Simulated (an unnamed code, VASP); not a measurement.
## Se (linear Se chain): VASP beside the unnamed code

Aim: how closely do two programs agree when they are given the same cell, functional and k mesh? The structure shown is the end of the unnamed-code relaxation below.

Method: plane waves, with VASP 6.6.1 beside it; PBE, PBEsol and LDA, in the unnamed code.

## 1. The structure

The cell holds 1 atom: 1 Se. Cell: a = 7.500 Å, b = 7.500 Å, c = 2.372 Å, α = 90.0°, β = 90.0°, γ = 90.0°. Vacuum lies along a and b. The structure's axis is c.

## 2. The unnamed code: relaxation, PBE

The unnamed code runs on its default PAW (the set named soft_2) files.

This run makes the geometry at which the two programs are then compared.

Contents of input.yaml:

```yaml
crystal:
  lattice:
    - [7.5, 0.0, 0.0]
    - [0.0, 7.5, 0.0]
    - [0.0, 0.0, 2.232]
  atoms:
    - { symbol: Se, position: [0.5, 0.5, 0.0] }
kpoints:
  mp_grid: { grid: [1, 1, 36] }
scf:
  occupations: { method: fermi_dirac, width: 0.05 }
hamiltonian:
  xc: pbe
relax:
  cell: { fix: [a, b, alpha, beta, gamma] }
  max_steps: 60
```

On the command line:

```bash
dft run input.yaml --threads 4 --pin off --max-ram 8192MiB --backend cpu --events-out ev --progress --plain --runs-dir out
```

Numbers of over 12 decimals in the logs are rounded to 6 here.

The program printed:

```text
Engine: dft, x86_64-unknown-linux-gnu
Pseudopotentials: kind: paw
Pseudopotential: Se, paw, valence charge 16, recommended cutoff 420 eV (normal), Se.paw
Functional definition: PBE
  parameter kappa = 0.804
  parameter beta = 0.066725
  exchange = pbe_x(kappa = kappa, mu = beta*pi^2/3)
  correlation = pbe_c(beta = beta)
Crystal: 1 atoms, lattice volume = 125.550 Å³
Basis set: ecut = 420 eV, 2463 PW (Γ), exchange–correlation on 108×108×30 points (8 copies of the dense FFT grid, shifted against one another)
Bands: 12, of which v1, the nominal top of the filled ones, is band 8 counted from 1 (7 counted from 0)
Symmetry: 16 space group operations
Space group: P4/mmm (ITA 123), of the structure as read, at distance tolerance 5.0e-5 Å
k-points: 19 of 36
Non-local potential: Se, projectors of the file, l = 0: 2, l = 1: 2, l = 2: 3, l = 3: 1
PAW form: soft (Blöchl's): semilocal exchange-correlation on the pseudo side does not see the compensation charge
PAW one-centre angular grid: Se, 590 points (default); XC on 64 Gauss nodes
Initial density: superposition of atomic densities (neutral atoms: chi_scale 0, normalization atom), corrected by the library's trained network
Initial wavefunctions: pseudopotential atomic-orbital guess
Functional: x = pbe(κ = 0.804, μ = 0.219515), c = pbe(β = 0.066725)
SCF iter   1: F=—  HF=-5468.354081 eV  |F-HF|=—  |Δ(HF+E_count)|=         —  Δρ=2.00e-3  dr2=6.47e-3  ethr=1.77e-3  ⟨swp⟩=5.7  Hψ=1417  notcnv=0
preconditioner: auto → LDOS  [insulator: Δε(μ)=0.391 eV  Ē_g=11.135 eV  σ=0.050 eV  W_gap=0.75  n_scr=20 (ndim 8)  ℏωp=7.6 eV  f_vac=0.723  D(μ)=0.84/eV (n_scr^D=4)  ε∞_Penn≈1.5  β→1.0]
SCF iter   2: F=—  HF=-5468.352832 eV  |F-HF|=—  |Δ(HF+E_count)|=   1.25e-3  Δρ=6.85e-4  dr2=5.22e-4  ethr=4.05e-5  ⟨swp⟩=2.2  Hψ=516  notcnv=0
SCF iter   3: F=—  HF=-5468.352719 eV  |F-HF|=—  |Δ(HF+E_count)|=   1.13e-4  Δρ=8.69e-5  dr2=1.55e-5  ethr=3.26e-6  ⟨swp⟩=2.2  Hψ=441  notcnv=0
SCF iter   4: F=—  HF=-5468.352702 eV  |F-HF|=—  |Δ(HF+E_count)|=   1.65e-5  Δρ=3.39e-5  dr2=1.58e-6  ethr=9.71e-8  ⟨swp⟩=2.0  Hψ=381  notcnv=0
iter 5 did not close the SCF: its close was put off for the readings that it lacked (scf_convergence_deferred on its scf_iter line)
SCF iter   5: F=-5468.352704 eV  HF=-5468.352704 eV  |F-HF|=1.05e-7  |Δ(HF+E_count)|=   2.18e-6  Δρ=6.54e-6  dr2=5.16e-8  ethr=9.90e-9  ⟨swp⟩=2.0  Hψ=381  notcnv=0
SCF iter   6: F=-5468.352704 eV  HF=-5468.352704 eV  |F-HF|=5.11e-10  |Δ(HF+E_count)|=   1.15e-7  Δρ=7.70e-7  dr2=6.65e-10  ethr=3.23e-10  ⟨swp⟩=2.4  Hψ=752  notcnv=0
SCF 1 converged in 6 iterations: F = -5468.352704 eV  dr2 = 6.65e-10
  greatest PAW one-centre occupation: 1.000 electrons in one spin orbital (limit 2), on the Se atom at site 0 (counted from 0), in its partial waves of l = 2
relax step   1: F+E_penalty+E_count = -5468.35270443 eV  Δ(F+E_penalty+E_count) = +0.000e0 eV  max|allowed force component| = 0.000e0 eV/Å  Δτ_max = 0.0000 Å  P = +2.345 GPa  Ω = 125.550 Å³  fix = [a, b, alpha, beta, gamma]  reactions: a +0.080, b +0.080 GPa  (6 SCF iters, dr2 threshold 1.00e-7 eV, accepted)
[...]
relax step   2: F+E_penalty+E_count = -5468.49829929 eV  Δ(F+E_penalty+E_count) = -1.456e-1 eV  max|allowed force component| = 0.000e0 eV/Å  Δτ_max = 0.0000 Å  P = +0.451 GPa  Ω = 131.671 Å³  energy of the carried Pulay correction = -1.071e-4 eV  fix = [a, b, alpha, beta, gamma]  reactions: a +0.083, b +0.083 GPa  (6 SCF iters, dr2 threshold 1.00e-7 eV, accepted)
[...]
relax step   3: F+E_penalty+E_count = -5468.50417055 eV  Δ(F+E_penalty+E_count) = -5.871e-3 eV  max|allowed force component| = 0.000e0 eV/Å  Δτ_max = 0.0000 Å  P = +0.158 GPa  Ω = 132.948 Å³  energy of the carried Pulay correction = -1.292e-4 eV  fix = [a, b, alpha, beta, gamma]  reactions: a +0.083, b +0.083 GPa  (5 SCF iters, dr2 threshold 1.00e-7 eV, accepted)
[...]
relax step   4: F+E_penalty+E_count = -5468.50462874 eV  Δ(F+E_penalty+E_count) = -4.582e-4 eV  max|allowed force component| = 0.000e0 eV/Å  Δτ_max = 0.0000 Å  P = +0.060 GPa  Ω = 133.420 Å³  energy of the carried Pulay correction = -1.373e-4 eV  fix = [a, b, alpha, beta, gamma]  reactions: a +0.084, b +0.084 GPa  (4 SCF iters, dr2 threshold 1.00e-7 eV, accepted)
[...]
relax step   5: F+E_penalty+E_count = -5468.50471251 eV  Δ(F+E_penalty+E_count) = -8.377e-5 eV  max|allowed force component| = 0.000e0 eV/Å  Δτ_max = 0.0000 Å  P = +0.059 GPa  Ω = 133.420 Å³  fix = [a, b, alpha, beta, gamma]  reactions: a +0.083, b +0.083 GPa  stress off target by 9.48e-3 GPa on what of the cell is left free  SCF on the basis re-selected at this cell (its energy is not comparable with the rows above)  (6 SCF iters)
basis re-selected at this cell: Δ(F+E_penalty+E_count) = -8.377e-5 eV, ΔP = -0.001 GPa vs the last step (what re-selecting the basis moved, of the pressure what is left beyond the Pulay correction that the steps carried, after the strain that the cell walked since its last selection, with what the two solves' SCF thresholds leave and, on support functions, any second-order correction that the steps lacked; it is no measure of the basis error at this ecutwfc). The dense FFT grid was sized anew with the basis: this SCF ran on 54×54×16 points, the steps before it on 54×54×15, so part of this shift can come from that change (see relax.cell in the input reference). [rest of the remark cut]
SCF converged after 6 iterations
Free energy (F): -5468.504713 eV
Harris-Foulkes:  -5468.504713 eV  (|F-HF|=9.09e-11)
Internal energy: -5468.497874 eV  (E = F + TS)
E sigma→0 (E₀):  -5468.501293 eV
Entropy (-TS):   -0.006839 eV (-6.839 meV/atom)
Fermi energy:    -2.923080 eV
--- Per-component energies (eV) ---
  E_band       = -562.214362
  E_kinetic    = 116.418423
  E_local      = -4890.302933  (includes V_loc(G=0)·N_el)
  E_nonlocal   = -594.395762
  E_hartree    = 2342.434987
  E_xc         = -102.773014
  E_vxc        = -96.163391  (∫ρ·V_xc dr)
  E_paw        = -1912.088965  (= ΣΔE_a)
  E_vpaw       = 217.359898  (= ΣTr[D̂ρ^β])
  E_aug_tail   = -0.000605  (compensation charges beyond the density's cutoff)
  E_ewald      = -427.790005
  E_smearing   = -0.006839  (= −TS)
  E_closure    = -0.000000  (closes the sum)
  Σ components = -5468.504713   (vs F -5468.504713, Δ=0.00e0)
--- Forces (eV/Å), atoms counted from 1 ---
  atom   1  Se     0.00000000     0.00000000     0.00000000
  max |Σ_I F_I| component: 5.05e-29 eV/Å
--- Stress (GPa, compression-positive) ---
        0.083126       0.000000       0.000000
        0.000000       0.083126       0.000000
        0.000000       0.000000       0.009479
  P = ⅓ Tr σ = 0.0586 GPa (0.586 kbar)
--- Relaxed structure (4 steps of the walk, 4 accepted, 1 SCFs on fresh bases) ---
  F+E_penalty+E_count = -5468.50471251 eV   max|allowed force component| = 0.000e0 eV/Å   (the final SCF, on the basis selected at the relaxed cell)
  cell:  # Å, volume = 133.4198 Å³
    - [7.5, 0.0, 0.0]
    - [0.0, 7.5, 0.0]
    - [0.0, 0.0, 2.371907]
  atoms:
    - { symbol: Se, position: [0.5, 0.5, 0.0] }
```

It took 4.4 s on 4 threads of AMD EPYC 9R14 (Zen 4), shared host.

## 3. VASP: single point, PBE

The same cell, functional, mesh and smearing now go to VASP, with its own data sets.

Lines of VASP's logs that name or quote its potential files are left out.

Contents of INCAR:

```
SYSTEM = Se
PREC = Accurate
ENCUT = 500
EDIFF = 1E-06
NELM = 120
ISMEAR = -1
SIGMA = 0.05
LREAL = .FALSE.
ALGO = Normal
GGA = PE
NBANDS = 9
LORBIT = 11
LWAVE = .FALSE.
LCHARG = .FALSE.
ISIF = 2
LASPH = .TRUE.
GGA_COMPAT = .FALSE.
KPAR = 2
```

Contents of POSCAR:

```
Se
1.0
    7.5000000000      0.0000000000      0.0000000000
    0.0000000000      7.5000000000      0.0000000000
    0.0000000000      0.0000000000      2.3719074595
Se
1
Direct
    0.5000000000      0.5000000000      0.0000000000
```

Contents of KPOINTS:

```
Automatic mesh
0
Gamma
1 1 36
0 0 0
```

Potentials, in the order of the species: Se (PBE family, release 64).

On the command line:

```bash
mpirun -np 2 vasp_std
```

The program printed:

```text
[banner, memory and clock lines left out]
running    2 mpi-ranks, on    1 nodes
 distrk:  each k-point on    1 cores,    2 groups
 distr:  one band on    1 cores,    1 groups

 POSCAR found type information on POSCAR Se
 POSCAR found :  1 types and       1 ions
 LDA part: xc-table for (Slater+PW92), standard interpolation
 POSCAR, INCAR and KPOINTS ok, starting setup
 FFT: planning ... GRIDC
 FFT: planning ... GRID_SOFT
 FFT: planning ... GRID
 WAVECAR not read
 entering main loop
       N       E                     dE             d eps       ncg     rms          rms(c)
DAV:   1     0.347765631723E+02    0.34777E+02   -0.19194E+03   342   0.425E+02
DAV:   2    -0.150639279479E+00   -0.34927E+02   -0.28635E+02   460   0.656E+01
DAV:   3    -0.290706178893E+01   -0.27564E+01   -0.27348E+01   421   0.279E+01
DAV:   4    -0.293271175266E+01   -0.25650E-01   -0.25638E-01   449   0.316E+00
DAV:   5    -0.293284846169E+01   -0.13671E-03   -0.13671E-03   462   0.204E-01    0.317E+00
DAV:   6    -0.293256714817E+01    0.28131E-03   -0.52654E-04   366   0.157E-01    0.190E+00
DAV:   7    -0.293232641735E+01    0.24073E-03   -0.95978E-04   381   0.227E-01    0.312E-02
DAV:   8    -0.293231857169E+01    0.78457E-05   -0.12595E-04   365   0.530E-02    0.113E-02
DAV:   9    -0.293238712549E+01   -0.68554E-04   -0.27282E-05   347   0.235E-02    0.741E-03
DAV:  10    -0.293249061073E+01   -0.10349E-03   -0.12255E-05   349   0.182E-02    0.540E-03
DAV:  11    -0.293251188475E+01   -0.21274E-04   -0.16056E-06   378   0.621E-03    0.517E-03
DAV:  12    -0.293252127988E+01   -0.93951E-05   -0.55438E-07   350   0.282E-03    0.464E-04
DAV:  13    -0.293252621257E+01   -0.49327E-05   -0.25430E-07   347   0.226E-03    0.390E-04
DAV:  14    -0.293252650132E+01   -0.28876E-06   -0.15330E-08   374   0.608E-04
   1 F= -.29325265E+01 E0= -.29291227E+01  d E =-.680750E-02
```

OUTCAR, selected parts (step 3):

```text
ion  position               nearest neighbor table
   1  0.500  0.500  0.000-

  LATTYP: Found a simple tetragonal cell.
 ALAT       =     7.5000000000
 C/A-ratio  =     0.3162543279

 Subroutine GETGRP returns: Found 16 space group operations
 (whereof 16 operations were pure point group operations)

The static configuration has the point symmetry D_4h.

 Found     19 irreducible k-points:

   k-points           NKPTS =     19   k-points in BZ     NKDIM =     19   number of bands    NBANDS=      9

   dimension x,y,z NGX =    56 NGY =   56 NGZ =   18
   dimension x,y,z NGXF=   112 NGYF=  112 NGZF=   36

   ENCUT  =  500.0 eV  36.75 Ry    6.06 a.u.  13.67 13.67  4.32*2*pi/ulx,y,z

   NELECT =       6.0000    total number of electrons

 k-points in reciprocal lattice and weights: Automatic mesh
   0.00000000  0.00000000  0.00000000       0.028
   0.00000000  0.00000000  0.02777778       0.056
   0.00000000  0.00000000  0.05555556       0.056
   0.00000000  0.00000000  0.08333333       0.056
   0.00000000  0.00000000  0.11111111       0.056
   0.00000000  0.00000000  0.13888889       0.056
   0.00000000  0.00000000  0.16666667       0.056
   0.00000000  0.00000000  0.19444444       0.056
   0.00000000  0.00000000  0.22222222       0.056
[...]
0.00000000  0.00000000  0.47222222       0.056
   0.00000000  0.00000000  0.50000000       0.028

 average (electrostatic) potential at core
       1 -62.5046

 E-fermi :  -3.7840

 k-point     1 :       0.0000    0.0000    0.0000
  band No.  band energies     occupation
      1     -18.6112      2.00000
      2      -6.9421      2.00000
      3      -6.9421      2.00000
      4       0.0640      0.00000
      5       1.8679      0.00000
      6       3.0154      0.00000
      7       3.3116      0.00000
      8       3.3116      0.00000
    ...

 k-point     2 :       0.0000    0.0000    0.0278
  band No.  band energies     occupation
      1     -18.5915      2.00000
      2      -6.9231      2.00000
      3      -6.9231      2.00000
      4       0.0839      0.00000
      5       1.8883      0.00000
      6       3.0357      0.00000
      7       3.3316      0.00000
      8       3.3316      0.00000
    ...

 k-point     3 :       0.0000    0.0000    0.0556
  band No.  band energies     occupation
      1     -18.5325      2.00000
      2      -6.8665      2.00000
      3      -6.8665      2.00000
      4       0.1431      0.00000
      5       1.9497      0.00000
      6       3.0964      0.00000
      7       3.3917      0.00000
      8       3.3917      0.00000
    ...

  Total        0.0682576      0.0682576      0.0375552      0.0000000      0.0000000      0.0000000
  in kB        0.8196743      0.8196743      0.4509827      0.0000000      0.0000000      0.0000000
  external PRESSURE =       0.6967771 kB  Pullay stress =       0.0000000 kB

  energy-cutoff  :      500.00
  volume of cell :      133.42
      direct lattice vectors                 reciprocal lattice vectors
     7.500000000  0.000000000  0.000000000     0.133333333  0.000000000  0.000000000
     0.000000000  7.500000000  0.000000000     0.000000000  0.133333333  0.000000000
     0.000000000  0.000000000  2.371907460     0.000000000  0.000000000  0.421601608

 POSITION                                       TOTAL-FORCE (eV/Angst)
 -----------------------------------------------------------------------------------
      3.75000      3.75000      0.00000         0.000000      0.000000      0.000000
 -----------------------------------------------------------------------------------
    total drift:                                0.000000     -0.000000      0.000000

  FREE ENERGIE OF THE ION-ELECTRON SYSTEM (eV)
  ---------------------------------------------------
  free  energy   TOTEN  =        -2.9325265013 eV

  energy  without entropy=       -2.9257189984  energy(sigma->0) =       -2.92912275

 total charge
# of ion       s       p       d       tot
------------------------------------------
    1        1.509   2.153   0.055   3.718

[... 3 further parts left out ...]
```

## 4. Comparison

Known differences besides the potentials themselves: the data sets hold 16 valence electrons in the unnamed code (on its default PAW (the set named soft_2) files) and 6 in VASP; the cutoff is 420 eV in the unnamed code and 500 eV in VASP; the unnamed code's pressure holds a Pulay correction, VASP's none. Total energies have different zeros and are not compared.

Compared:

```tsv
quantity	unnamed code	VASP	difference
pressure (GPa)	0.06	0.07	-0.01
```

## 5. The unnamed code: relaxation, PBEsol

This run makes the geometry at which the two programs are then compared. The cell compared in this pair holds 132.13 Å³, against 133.42 Å³ for the pair before.

The structure compared here is the end of the unnamed-code relaxation.

input.yaml, the sections that differ from step 2:

```yaml
crystal:
  lattice:
    - [7.5, 0.0, 0.0]
    - [0.0, 7.5, 0.0]
    - [0.0, 0.0, 2.232]
  atoms:
    - { symbol: Se, position: [0.5, 0.5, 0.0], spin: 0.3 }
magnetization:
  spin_polarized: true
hamiltonian:
  xc: pbesol
# kpoints, scf, relax: as in step 2
```

On the command line:

```bash
dft run input.yaml --threads 4 --pin off --max-ram 8192MiB --backend cpu --events-out ev --progress --plain --runs-dir out
```

The program printed:

```text
[...]
Crystal: 1 atoms, lattice volume = 125.550 Å³
Basis set: ecut = 420 eV, 2463 PW (Γ), exchange–correlation on 108×108×30 points (8 copies of the dense FFT grid, shifted against one another)
Bands: 13, of which v1, the nominal top of the filled ones, is band 8 counted from 1 (7 counted from 0)
Symmetry: 16 space group operations
[...]
0.078807       0.000000       0.000000
        0.000000       0.078807       0.000000
        0.000000       0.000000       0.006798
  P = ⅓ Tr σ = 0.0548 GPa (0.548 kbar)
--- Relaxed structure (4 steps of the walk, 4 accepted, 1 SCFs on fresh bases) ---
[...]
cell:  # Å, volume = 132.1326 Å³
    - [7.5, 0.0, 0.0]
    - [0.0, 7.5, 0.0]
    - [0.0, 0.0, 2.349024]
  atoms:
    - { symbol: Se, position: [0.5, 0.5, 0.0] }
[key lines of the parts left out:]
SCF converged after 9 iterations
Magnetization: -0.0000 μB (8.0000 up, 8.0000 down)
Free energy (F): -5423.513796 eV
Fermi energy:    -2.892823 eV
```

Wall time 9.7 s (4 threads of AMD EPYC 9R14 (Zen 4), shared host).

## 6. VASP: single point, PBEsol

The same cell, functional, mesh and smearing now go to VASP, with its own data sets.

INCAR: that of step 3 with these lines changed.

```diff
@@ -4,3 +4,3 @@
 EDIFF = 1E-06
-NELM = 120
+NELM = 200
 ISMEAR = -1
@@ -9,4 +9,6 @@
 ALGO = Normal
-GGA = PE
+GGA = PS
 NBANDS = 9
+ISPIN = 2
+MAGMOM = -0
 LORBIT = 11
```

POSCAR: that of step 3 with these lines changed.

```diff
@@ -4,3 +4,3 @@
     0.0000000000      7.5000000000      0.0000000000
-    0.0000000000      0.0000000000      2.3719074595
+    0.0000000000      0.0000000000      2.3490238586
 Se
```

KPOINTS is that of step 3.

On the command line:

```bash
mpirun -np 2 vasp_std
```

The program printed:

```text
[banner, memory and clock lines left out]
running    2 mpi-ranks, on    1 nodes
[...]
|                                                                             |
|               ----> ADVICE to this user running VASP <----                  |
|                                                                             |
|     You enforced a specific xc type in the INCAR file but a different       |
|     [... a line on the potential file left out ...]
|     I HOPE YOU KNOW WHAT YOU ARE DOING!                                     |
|                                                                             |

 LDA part: xc-table for (Slater+PW92), standard interpolation
 POSCAR, INCAR and KPOINTS ok, starting setup
[...]
entering main loop
       N       E                     dE             d eps       ncg     rms          rms(c)
DAV:   1     0.337942462077E+02    0.33794E+02   -0.19508E+03   684   0.428E+02
DAV:   2    -0.658369320397E+00   -0.34453E+02   -0.27742E+02   929   0.661E+01
DAV:   3    -0.314166033586E+01   -0.24833E+01   -0.24588E+01   829   0.272E+01
DAV:   4    -0.316459148289E+01   -0.22931E-01   -0.22928E-01   874   0.302E+00
[...]
DAV:  14    -0.316308113631E+01   -0.21398E-05   -0.39043E-08   706   0.107E-03    0.275E-04
DAV:  15    -0.316308243664E+01   -0.13003E-05   -0.75165E-08   690   0.132E-03    0.163E-04
DAV:  16    -0.316308243917E+01   -0.25261E-08   -0.23358E-10   854   0.116E-04
   1 F= -.31630824E+01 E0= -.31598107E+01  d E =-.654349E-02  mag=     0.0000
```

Hardware: 2 MPI ranks of AMD EPYC 9R45 (Zen 5), shared host.

(Part 1 of 2 ends here.)

[Lines on the potential files, build, host, timing and source positions are cut from VASP's logs without a mark.]

[Logs are printed without paths, hosts, clocks, repeated set-up lines and the standing remarks that a program may print on its own settings, such as how far it seeks lower states.]

[Hosts, paths, dates, database ids (printed as entryN), source tags and the programs' standing remarks are cut or masked in the printed files.]

[VASP runs that did not converge can be left out without a line of their own.]
